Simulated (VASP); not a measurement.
Consider the following.

```
CELL_PARAMETERS angstrom
      4.32860     0.00000     0.00000
     -2.16430     3.74868     0.00000
      0.00000     0.00000     5.96691
ATOMIC_POSITIONS crystal
  Te 0.28096 0.00000 0.16667
  Te 0.00000 0.28096 0.83333
  Te 0.71904 0.71904 0.50000
```

Level of theory: PBEsol GGA, VASP's PBE PAW potentials (set 64) (plane waves; VASP). Settings: 400 eV cut-off, 13×13×9 Γ-centred mesh, Gaussian smearing of 0.010 eV, potentials Te.

Q: What does the run give for the energy per atom (σ→0), largest force?

A: 
| Property | Result |
|---|---|
| energy per atom (σ→0) | -3.527 eV/atom |
| largest force | 0.052 eV/Å |

Total energies compare only between runs with the same potentials, cut-off and functional.

The structure comes from a measured Te entry (P3_221) of the Crystallography Open Database, whose conditions weren't checked. It was relaxed first.
